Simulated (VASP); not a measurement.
VASP runs on NaF (space group Fm-3m) share one base input (PBE GGA, plane waves, VASP's PBE PAW potentials (set 64)) and change the settings named in each case.

### INCAR
```
LCHARG=.False.
ALGO=Normal   # blocked Davidson
LWAVE=.False.
GGA=PE   # PBE
LREAL=.False.   # projection in real space or not
SIGMA=0.05   # width (eV)
EDIFF=1E-6   # SCF stop (eV)
LASPH=.True.   # aspherical one-centre terms
ISMEAR=-1
NELM=100
SYSTEM=NaF
PREC=Accurate
ISIF=2
ENCUT=400   # plane-wave cut-off (eV)
```

File KPOINTS:
```
Automatic mesh
0
Gamma
8 8 8
0 0 0
```

### POSCAR
```
NaF
1
    0.0000000000     2.2897810000     2.2897810000
    2.2897810000     0.0000000000     2.2897810000
    2.2897810000     2.2897810000     0.0000000000
Na F
1 1
Direct
  0.0000000000   0.0000000000   0.0000000000
  0.5000000000   0.5000000000   0.5000000000
```

POTCAR, in this order: Na_pv F (PBE.64 set). Program: vasp_std.

```tsv
change	E(σ→0) (eV/atom)	pressure (GPa)	gap on the mesh (eV)
base run	-4.2827	-3.50	6.51
AEXX = 0.25, HFSCREEN = 0.2, ISYM = 3, LHFCALC = .TRUE., PRECFOCK = Fast, KPOINTS 5×5×5 Γ-centred mesh	…	…	…
KPOINTS 5×5×5 Γ-centred mesh	-4.2806	-3.66	6.51
AEXX = 0.25, HFSCREEN = 0.2, ISYM = 3, LHFCALC = .TRUE., PRECFOCK = Fast, KPOINTS 6×6×6 Γ-centred mesh	-5.1797	-4.88	8.70
KPOINTS 6×6×6 Γ-centred mesh	-4.2825	-3.51	6.51
AEXX = 0.25, HFSCREEN = 0.2, ISYM = 3, LHFCALC = .TRUE., PRECFOCK = Fast, KPOINTS 7×7×7 Γ-centred mesh	-5.1797	-4.88	8.70
KPOINTS 7×7×7 Γ-centred mesh	-4.2826	-3.50	6.51
AEXX = 0.25, HFRCUT = -1, ISYM = 3, LHFCALC = .TRUE., PRECFOCK = Fast, KPOINTS 5×5×5 Γ-centred mesh	-5.4303	-5.08	9.45
KPOINTS 5×5×5 Γ-centred mesh	-4.2806	-3.66	6.51
AEXX = 0.25, HFRCUT = -1, ISYM = 3, LHFCALC = .TRUE., PRECFOCK = Fast, KPOINTS 6×6×6 Γ-centred mesh	-5.4321	-4.94	9.45
KPOINTS 6×6×6 Γ-centred mesh	-4.2825	-3.51	6.51
AEXX = 0.25, HFRCUT = -1, ISYM = 3, LHFCALC = .TRUE., PRECFOCK = Fast, KPOINTS 7×7×7 Γ-centred mesh	-5.4321	-4.93	9.45
KPOINTS 7×7×7 Γ-centred mesh	-4.2826	-3.50	6.51
```

Task: Fill in the missing entries.

Result: 
- AEXX = 0.25, HFSCREEN = 0.2, ISYM = 3, LHFCALC = .TRUE., PRECFOCK = Fast, KPOINTS 5×5×5 Γ-centred mesh, E(σ→0) (eV/atom): -5.1779
- AEXX = 0.25, HFSCREEN = 0.2, ISYM = 3, LHFCALC = .TRUE., PRECFOCK = Fast, KPOINTS 5×5×5 Γ-centred mesh, pressure (GPa): -5.02
- AEXX = 0.25, HFSCREEN = 0.2, ISYM = 3, LHFCALC = .TRUE., PRECFOCK = Fast, KPOINTS 5×5×5 Γ-centred mesh, gap on the mesh (eV): 8.70

Energies of different potentials or functionals have different zeros. At this cut-off the stress carries a Pulay error, which pulls relaxed volumes low.

The structure comes from a computed database's NaF entry; how it stands against other phases isn't given here. The cell was not relaxed at this level, and it may have been scaled.
